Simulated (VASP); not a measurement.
Bulk InP (zinc blende) strained as in a (110) film, with no vacuum in the cell. The strain is along the cubic axis that lies in the film plane, the other in-plane axis is held at its unstrained length, and the normal axis and ions are relaxed with PBEsol. Gaps from mBJ in VASP (PAW), over mesh and path in the film cell's folded zone.

Unless said otherwise, spin-orbit coupling is left out, though it shifts the bands of the heavy elements here.

| strain (%) | gap (eV) |
|---|---|
| -1 | 1.587 |
| +1 | 1.570 |

### Question
Take the line through the two rows and predict the gap at -2 %.

### Answer
The gap falls slightly from the first row to the second, so the line rises towards compression and gives 1.60 eV at -2 %. The run gave 1.57 eV, -0.02 eV from the line: the gap falls again from -1 to -2 %, so it isn't linear in strain over this range.

Runs of the series that failed, ran out of time, didn't relax or are held back are left out.

The compound is InP in the zinc blende structure.
